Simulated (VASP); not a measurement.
# Br (P6_3/mmc) in VASP: a series of runs

The runs below take Br through single point, with PBE.

Everything below comes from runs of VASP 6.6.1. Logs are shortened: lines on timing, memory, paths and dates and some standing lists are left out, and cuts for length are marked.

## Step 1: The cell of the first run

The structure is hexagonal, space group P6_3/mmc (No. 194). Conventional cell: a = 3.038 Å, b = 3.038 Å, c = 9.345 Å, α = 90.00°, β = 90.00°, γ = 120.00°. Br (site symmetry -6m2) has 6 Br at 3.04 Å within 4.0 Å.

## Step 2: Single point, PBE

INCAR

```
SYSTEM = Br
ALGO = Normal
EDIFF = 1E-7
ENCUT = 520
GGA = PE
ISIF = 2
ISMEAR = -1
LASPH = .TRUE.
LCHARG = .TRUE.
LELF = .TRUE.
LREAL = .FALSE.
LVHAR = .TRUE.
LWAVE = .FALSE.
NBANDS = 14
NELM = 100
PREC = Accurate
SIGMA = 0.02
```

KPOINTS

```
k-points
0
G
  8 8 3
  0 0 0
```

POSCAR

```
Br
1.0
    3.0377048551      0.0000000000      0.0000000000
   -1.5188524276      2.6307295737      0.0000000000
    0.0000000000      0.0000000000      9.3445957788
Br
2
Direct
    0.3333333333      0.6666666667      0.2500000000
    0.6666666667      0.3333333333      0.7500000000
```

Potentials or basis: VASP PAW PBE potentials, release 64 (Br).

Run with:

```
$ cat potpaw_PBE.64/Br/POTCAR > POTCAR
$ mpirun -np 1 vasp_std > vasp.out
```

OUTCAR:

```text
SYSTEM = Br
   EDIFF = 1E-7
   ENCUT = 520
   GGA = PE
   ISIF = 2
   ISMEAR = -1
   LASPH = .TRUE.
   LREAL = .FALSE.
   NELM = 100
   PREC = Accurate

 ion  position               nearest neighbor table
   1  0.333  0.667  0.250-
   2  0.667  0.333  0.750-

  LATTYP: Found a hexagonal cell.
 ALAT       =     3.0377048551
 C/A-ratio  =     3.0762026677

  Lattice vectors:

 A1 = (   3.0377048551,   0.0000000000,   0.0000000000)
 A2 = (  -1.5188524276,   2.6307295737,   0.0000000000)
 A3 = (   0.0000000000,   0.0000000000,   9.3445957788)

Analysis of symmetry for initial positions (statically):
=====================================================================
 Subroutine PRICEL returns:
 Original cell was already a primitive cell.

 Routine SETGRP: Setting up the symmetry group for a
 hexagonal supercell.

 Subroutine GETGRP returns: Found 24 space group operations
 (whereof 12 operations were pure point group operations)
 out of a pool of 24 trial point group operations.

The static configuration has the point symmetry D_3d.
 The point group associated with its full space group is D_6h.

Analysis of symmetry for dynamics (positions and initial velocities):
=====================================================================
 Subroutine PRICEL returns:
 Original cell was already a primitive cell.

 Routine SETGRP: Setting up the symmetry group for a
 hexagonal supercell.

 Subroutine GETGRP returns: Found 24 space group operations
 (whereof 12 operations were pure point group operations)
 out of a pool of 24 trial point group operations.

The dynamic configuration has the point symmetry D_3d.
 The point group associated with its full space group is D_6h.

 Subroutine INISYM returns: Found 24 space group operations
 (whereof 12 operations are pure point group operations),
 and found     1 'primitive' translations

----------------------------------------------------------------------------------------

                                     Primitive cell

  volume of cell :      74.6762

  direct lattice vectors                    reciprocal lattice vectors
     3.037704855  0.000000000  0.000000000     0.329195905  0.190061345  0.000000000
    -1.518852428  2.630729574  0.000000000     0.000000000  0.380122689  0.000000000
     0.000000000  0.000000000  9.344595779     0.000000000  0.000000000  0.107013725

  length of vectors
[... 84 lines left out ...]
   ISYM   =      2    0-nonsym 1-usesym 2-fastsym
   POTIM  = 0.5000    time-step for ionic-motion
   TEBEG  =    0.0;   TEEND  =   0.0 temperature during run
   PSTRESS=    0.0 pullay stress
   NELECT =      14.0000    total number of electrons
   NUPDOWN=      -1.0000    fix difference up-down
   EMIN   =  10.00;   EMAX   =-10.00  energy-range for DOS
   EFERMI =   0.00;   METHOD = LEGACY
   ISMEAR =    -1;   SIGMA  =   0.02  broadening in eV -4-tet -1-fermi 0-gaus
   EFERMI_NEDOS =   21; number of points for ismear=-14 and -15
   IALGO  =     38    algorithm
   IMIX   =      4    mixing-type and parameters
     AMIX     =   0.40;   BMIX     =  1.00
     AMIX_MAG =   1.60;   BMIX_MAG =  1.00
  volume/ion in A,a.u.               =      37.34       251.97
  Fermi-wavevector in a.u.,A,eV,Ry     =   0.936965  1.770607 11.944603  0.877904
  Thomas-Fermi vector in A             =   2.064028
   LORBIT       =      0    0 simple, 1 ext, 2 COOP (PROOUT), +10 PAW based schemes
   GGA     = PE    functional components
   LHFCALC =     F    Hartree Fock is set to
   AEXX    =    0.0000 exact exchange contribution
   IVDW    =     0    specifies the selected vdW correction
   LEPSILON=     F    determine dielectric tensor
   LRPA    =     F    only Hartree local field effects (RPA)
 non-spin polarized calculation
  energy-cutoff  :      520.00
  volume of cell :       74.68
 maximum number of plane-waves:      2040
 NGX is ok and might be reduce to    24
   NGX = 11   NGY = 11   NGZ = 35

 number of electron      13.9999998 magnetization

 Free energy of the ion-electron system (eV)
  ---------------------------------------------------
  ext. energy  EPLUGINS =         0.00000000
  ---------------------------------------------------
  free energy    TOTEN  =        -2.49278202 eV

  energy without entropy =       -2.49231826  energy(sigma->0) =       -2.49255014

 E-fermi :  -0.6747     XC(G=0):  -7.3225

 val. band max:       -0.7582473320   @ k =   0.5000  -0.0000   0.0000
 cond. band min:      -0.5768148759   @ k =   0.3750  -0.0000   0.0000
 fundamental gap:      0.1814324561
 Fermi energy:        -0.6746779357

 k-point     1 :       0.0000    0.0000    0.0000
  band No.  band energies     occupation
      1     -16.2952      2.00000
      2     -16.2724      2.00000
      3      -3.9511      2.00000
      4      -3.4198      2.00000
      5       0.8621      0.00000
      6       0.8621      0.00000
      7       0.8672      0.00000
      8       0.8672      0.00000
      9       4.3547      0.00000
     10       7.7727      0.00000
     11       9.6684      0.00000
     12      10.0607      0.00000
     13      10.6034      0.00000
     14      12.9646      0.00000
[... 309 lines left out ...]
      1     -14.1769      2.00000
      2     -14.1752      2.00000
      3      -4.9434      2.00000
      4      -4.9330      2.00000
      5      -3.4501      2.00000
      6      -3.4398      2.00000
      7      -1.5502      2.00000
      8      -1.5171      2.00000
      9       7.6092      0.00000
     10       7.9648      0.00000
     11       9.4019      0.00000
     12       9.7881      0.00000
     13      11.1387      0.00000
     14      11.7810      0.00000

------------------------ aborting loop because EDIFF is reached ----------------------------------------

  FORCE on cell =-STRESS in cart. coord.  units (eV):
  Direction    XX          YY          ZZ          XY          YZ          ZX
  --------------------------------------------------------------------------------------
  -------------------------------------------------------------------------------------
  Total       -0.4861598     -0.4861598     -0.0050001      0.0000000      0.0000000      0.0000000
  in kB      -10.4305530    -10.4305530     -0.1072778      0.0000000      0.0000000      0.0000000
  external PRESSURE =      -6.9894613 kB  Pullay stress =       0.0000000 kB

 VOLUME and BASIS-vectors are now :
 -----------------------------------------------------------------------------
  energy-cutoff  :      520.00
  volume of cell :       74.68
      direct lattice vectors                 reciprocal lattice vectors
     3.037704855  0.000000000  0.000000000     0.329195905  0.190061345  0.000000000
    -1.518852428  2.630729574  0.000000000     0.000000000  0.380122689  0.000000000
     0.000000000  0.000000000  9.344595779     0.000000000  0.000000000  0.107013725

 POSITION                                       TOTAL-FORCE (eV/Angst)
 -----------------------------------------------------------------------------------
     -0.00000      1.75382      2.33615        -0.000000     -0.000000      0.000000
      1.51885      0.87691      7.00845         0.000000      0.000000      0.000000
 -----------------------------------------------------------------------------------
    total drift:                                0.000000     -0.000000      0.000000

  FREE ENERGIE OF THE ION-ELECTRON SYSTEM (eV)
  ---------------------------------------------------
  free  energy   TOTEN  =        -2.4927820197 eV

  energy  without entropy=       -2.4923182561  energy(sigma->0) =       -2.49255014
```

OSZICAR:

```text
N       E                     dE             d eps       ncg     rms          rms(c)
DAV:   1     0.869802488246E+02    0.86980E+02   -0.56473E+03   560   0.821E+02
DAV:   2     0.374886592330E+01   -0.83231E+02   -0.78307E+02   816   0.146E+02
DAV:   3    -0.252159279156E+01   -0.62705E+01   -0.61993E+01   704   0.470E+01
DAV:   4    -0.258260321908E+01   -0.61010E-01   -0.61002E-01   662   0.550E+00
DAV:   5    -0.258316045159E+01   -0.55723E-03   -0.55722E-03   734   0.538E-01    0.595E+00
DAV:   6    -0.252073102439E+01    0.62429E-01   -0.37214E-02   656   0.109E+00    0.369E+00
DAV:   7    -0.249322452543E+01    0.27506E-01   -0.82097E-02   638   0.165E+00    0.180E-01
DAV:   8    -0.249277048004E+01    0.45405E-03   -0.26274E-03   656   0.297E-01    0.387E-02
DAV:   9    -0.249277627749E+01   -0.57975E-05   -0.21145E-05   752   0.328E-02    0.110E-02
DAV:  10    -0.249278133747E+01   -0.50600E-05   -0.16867E-05   650   0.277E-02    0.353E-03
DAV:  11    -0.249278194589E+01   -0.60843E-06   -0.74420E-07   710   0.629E-03    0.166E-03
DAV:  12    -0.249278201974E+01   -0.73848E-07   -0.16723E-07   598   0.262E-03
   1 F= -.24927820E+01 E0= -.24925501E+01  d E =-.463764E-03
```

stdout:

```text
POSCAR found type information on POSCAR Br
 POSCAR found :  1 types and       2 ions
 scaLAPACK will be used
 LDA part: xc-table for (Slater+PW92), standard interpolation
 POSCAR, INCAR and KPOINTS ok, starting setup
 FFT: planning ... GRIDC
 FFT: planning ... GRID_SOFT
 FFT: planning ... GRID
 WAVECAR not read
 entering main loop
```

It took 14 s on 1 thread of Intel Xeon Platinum 8375C at 2.90GHz (Ice Lake), shared host; peak memory 0.18 GiB.

What came out:

* Free energy: -2.4928 eV
* Pressure: -0.7 GPa
* Band gap on the k mesh: zero (bands 7 and 8 overlap by 2.62 eV)

Caveat: this functional lacks dispersion, which binds layers or chains, so the pressure and a relaxed spacing across them are unreliable.

(Part 1 of 2 ends here.)

The gap in the log of VASP goes by the Fermi energy; the results here count the filled bands.